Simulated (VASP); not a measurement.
Calculation: PBEsol GGA, VASP's PBE PAW potentials (set 64) (plane waves; VASP 6.6.1).

Input for VASP

**INCAR**
```
! general
SYSTEM  = Ga4As3Sb
PREC    = Accurate
ENCUT   = 400
LREAL   = .False.   ! projection in real space or not
LASPH   = .True.   ! aspherical one-centre terms

! electronic loop
EDIFF   = 1E-6
NELM    = 100   ! most electronic steps
ALGO    = Normal
LMAXMIX = 4

! smearing
ISMEAR  = 1
SIGMA   = 0.1   ! width (eV)

! functional
GGA     = PS   ! PBEsol

! ions
IBRION  = 2
NSW     = 60   ! most ionic steps
ISIF    = 3   ! ions, shape and volume
EDIFFG  = -0.02   ! ionic stop

! output
LWAVE   = .False.
LCHARG  = .False.
```

**POSCAR**
```
Ga4As3Sb
1
   -0.0000000000     2.8899391925     2.8899391925
    2.8899391925    -0.0000000000     2.8899391925
   11.5438610336    11.5438610336     0.0158957366
Ga Sb As
4 1 3
Direct
  0.0160991151   0.0160991151   0.9879256637
  0.9848231595   0.9848231595   0.2613826304
  0.9950512053   0.9950512053   0.5037115960
  0.0045134693   0.0045134693   0.7466148980
  0.2487447008   0.2487447008   0.0634414744
  0.2406261497   0.2406261497   0.3195303877
  0.2502295757   0.2502295757   0.5623278182
  0.2599126246   0.2599126246   0.8050655315
```

**KPOINTS**
```
Automatic mesh
0
Gamma
8 8 2
0 0 0
```

POTCAR, in this order: Ga_d Sb As (PBE.64 set). Program: vasp_std.

The resulting files:

**OSZICAR**
```
       N       E                     dE             d eps       ncg     rms          rms(c)
DAV:   1     0.543555319395E+03    0.54356E+03   -0.28416E+04  1782   0.197E+03
DAV:   2     0.487355759882E+02   -0.49482E+03   -0.48227E+03  1848   0.499E+02
DAV:   3    -0.312639379771E+02   -0.80000E+02   -0.77588E+02  2053   0.156E+02
DAV:   4    -0.357604910846E+02   -0.44966E+01   -0.44666E+01  2083   0.382E+01
DAV:   5    -0.358946142702E+02   -0.13412E+00   -0.13385E+00  2148   0.629E+00    0.611E+00
DAV:   6    -0.353144844960E+02    0.58013E+00   -0.10492E+00  2382   0.126E+01    0.356E+00
DAV:   7    -0.351971997057E+02    0.11728E+00   -0.58649E-01  2114   0.450E+00    0.768E-01
DAV:   8    -0.351941414914E+02    0.30582E-02   -0.11787E-01  2182   0.372E+00    0.232E-01
DAV:   9    -0.351951485660E+02   -0.10071E-02   -0.10884E-02  2272   0.120E+00    0.100E-01
DAV:  10    -0.351952879516E+02   -0.13939E-03   -0.11798E-03  2132   0.402E-01    0.635E-02
DAV:  11    -0.351954322570E+02   -0.14431E-03   -0.36064E-04  1960   0.213E-01    0.113E-02
DAV:  12    -0.351954354086E+02   -0.31516E-05   -0.64770E-05  2151   0.141E-01    0.921E-03
DAV:  13    -0.351954376126E+02   -0.22040E-05   -0.18663E-05  2093   0.327E-02    0.550E-03
DAV:  14    -0.351954395234E+02   -0.19107E-05   -0.53856E-06  1791   0.374E-02    0.141E-03
DAV:  15    -0.351954396633E+02   -0.13996E-06   -0.81545E-07  1056   0.157E-02
   1 F= -.35195440E+02 E0= -.35195277E+02  d E =-.351954E+02
       N       E                     dE             d eps       ncg     rms          rms(c)
DAV:   1    -0.351986275087E+02   -0.31880E-02   -0.79435E-02  1855   0.150E+00    0.303E-01
DAV:   2    -0.351969623319E+02    0.16652E-02   -0.56472E-03  2147   0.811E-01    0.183E-01
DAV:   3    -0.351958688489E+02    0.10935E-02   -0.24334E-03  1966   0.483E-01    0.228E-02
DAV:   4    -0.351959337668E+02   -0.64918E-04   -0.75008E-04  1890   0.216E-01    0.127E-02
DAV:   5    -0.351959321691E+02    0.15977E-05   -0.50575E-05  2327   0.631E-02    0.605E-03
DAV:   6    -0.351959316125E+02    0.55664E-06   -0.92284E-06  2010   0.516E-02
   2 F= -.35195932E+02 E0= -.35195792E+02  d E =-.491949E-03
       N       E                     dE             d eps       ncg     rms          rms(c)
DAV:   1    -0.351959340372E+02   -0.18681E-05   -0.60196E-05  1881   0.437E-02    0.844E-03
DAV:   2    -0.351959328563E+02    0.11810E-05   -0.39703E-06  1896   0.232E-02    0.506E-03
DAV:   3    -0.351959319889E+02    0.86742E-06   -0.16471E-06  1275   0.144E-02
   3 F= -.35195932E+02 E0= -.35195792E+02  d E =-.492326E-03
       N       E                     dE             d eps       ncg     rms          rms(c)
DAV:   1    -0.351961777303E+02   -0.24487E-03   -0.28426E-02  1991   0.834E-01    0.740E-02
DAV:   2    -0.351961427199E+02    0.35010E-04   -0.10421E-03  2385   0.278E-01    0.411E-02
DAV:   3    -0.351960941129E+02    0.48607E-04   -0.14143E-04  2345   0.124E-01    0.786E-03
DAV:   4    -0.351960960956E+02   -0.19827E-05   -0.36520E-05  1815   0.663E-02    0.353E-03
DAV:   5    -0.351960961644E+02   -0.68858E-07   -0.44203E-06  1394   0.307E-02
   4 F= -.35196096E+02 E0= -.35195967E+02  d E =-.164176E-03
```

### OUTCAR
```
------------------------ aborting loop because EDIFF is reached ----------------------------------------
  FORCE on cell =-STRESS in cart. coord.  units (eV):
  Direction    XX          YY          ZZ          XY          YZ          ZX
  --------------------------------------------------------------------------------------
  Total       -0.0280980     -0.0280980     -0.0280980     -0.0012281      0.0012281      0.0012281
  in kB       -0.2335820     -0.2335820     -0.2335820     -0.0102092      0.0102092      0.0102092
  external PRESSURE =      -0.2335820 kB  Pullay stress =       0.0000000 kB
  volume of cell :      192.73
      direct lattice vectors                 reciprocal lattice vectors
     0.000000000  2.886929384  2.886929384    -0.173121530  0.173267269  0.173121530
     2.886929384  0.000000000  2.886929384     0.173267269 -0.173121530  0.173121530
    11.557446947 11.557446947 -0.009729409     0.043243948  0.043243948 -0.043243948
 POSITION                                       TOTAL-FORCE (eV/Angst)
 -----------------------------------------------------------------------------------
     11.46475     11.46475      0.08297        -0.008646     -0.008646      0.008646
      5.86215      5.86215      5.68557        -0.005891     -0.005891      0.005891
      8.69437      8.69437      5.74028         0.000601      0.000601     -0.000601
      8.64110      8.64110      0.01969        -0.005192     -0.005192      0.005192
      1.45144      1.45144      1.43548         0.001433      0.001433     -0.001433
      4.38931      4.38931      1.38455         0.005594      0.005594     -0.005594
      7.22221      7.22221      1.43858         0.005767      0.005767     -0.005767
     10.05461     10.05461      1.49310         0.006335      0.006335     -0.006335
 -----------------------------------------------------------------------------------
    total drift:                                0.004922      0.004922     -0.004951
  FREE ENERGIE OF THE ION-ELECTRON SYSTEM (eV)
  ---------------------------------------------------
  free  energy   TOTEN  =       -35.1960961644 eV

  energy  without entropy=      -35.1957090566  energy(sigma->0) =      -35.19596713

 reached required accuracy - stopping structural energy minimisation
```
(Selected blocks of OUTCAR.)

**CONTCAR**
```
Ga4As3Sb
   1.00000000000000
     0.0000000000000573    2.8869293842720314    2.8869293842719168
     2.8869293842720314    0.0000000000000573    2.8869293842719168
    11.5574469467648253   11.5574469467648235   -0.0097294094766772
  Ga              Sb              As
     4     1     3
Direct
     0.0160349579274117    0.0160349579274117    0.9879737815794363
     0.9851485534228587    0.9851485534228587    0.2611385849578582
     0.9950329457901004    0.9950329457901004    0.5037252906324280
     0.0046684500888718    0.0046684500888718    0.7464986624083439
     0.2487248838557974    0.2487248838557974    0.0634563371081555
     0.2403349757094260    0.2403349757094260    0.3197487681929283
     0.2501016324454046    0.2501016324454046    0.5624237756409478
     0.2599536007601295    0.2599536007601295    0.8050347993799003
```

File OUTCAR:
```
 val. band max:        4.4885938262   @ k =   0.0000   0.0000   0.0000

 cond. band min:       4.5741034613   @ k =   0.0000   0.0000   0.5000


 Fermi energy:         4.4985701908

 k-point     1 :       0.0000    0.0000    0.0000
  band No.  band energies     occupation
      1     -10.9022      2.00000
      2     -10.8714      2.00000
      3     -10.8491      2.00000
      4     -10.8491      2.00000
      5     -10.8404      2.00000
      6     -10.8190      2.00000
      7     -10.8190      2.00000
      8     -10.8051      2.00000
      9     -10.8051      2.00000
     10     -10.7911      2.00000
     11     -10.7911      2.00000
     12     -10.7559      2.00000
     13     -10.7559      2.00000
     14     -10.7443      2.00000
     15     -10.7443      2.00000
     16     -10.5967      2.00000
     17     -10.5566      2.00000
     18     -10.5566      2.00000
     19     -10.4978      2.00000
     20     -10.4978      2.00000
     21      -8.4914      2.00000
     22      -7.9365      2.00000
     23      -7.4815      2.00000
     24      -6.4282      2.00000
     25      -2.5304      2.00000
     26      -0.1459      2.00000
     27      -0.0330      2.00000
     28       2.7534      2.00000
     29       2.7534      2.00000
     30       3.1158      2.00000
     31       3.1158      2.00000
     32       3.4856      2.00000
     33       3.4856      2.00000
     34       3.9927      2.00000
     35       4.0930      2.00000
     36       4.4886      1.16798
     37       4.4886      1.16793
     38       4.6166     -0.07028
     39       4.9078     -0.00000
     40       6.2351     -0.00000
     41       7.4992      0.00000
     42       7.4992      0.00000
     43       7.5160      0.00000

 k-point     2 :       0.1250    0.0000   -0.0000
  band No.  band energies     occupation
      1     -10.9066      2.00000
      2     -10.8762      2.00000
      3     -10.8514      2.00000
      4     -10.8457      2.00000
      5     -10.8403      2.00000
...
```

Unless said otherwise, spin-orbit coupling is left out, though it shifts the bands of the heavy elements here.

The printed band edges don't mark a gap: the 72 electrons would fill 36 bands, but bands 36 and 37 are degenerate at Γ and both partly filled. PBEsol thus makes this cell gapless. It underestimates gaps, and GaAs and GaSb are both semiconductors in reality.

The structure was generated: Ga4As3Sb was put into an ordered model structure (R3m), which need not be its known phase. This run relaxes it. Symmetry was kept, so distortions that lower it aren't found. The start is the result of an earlier pass.
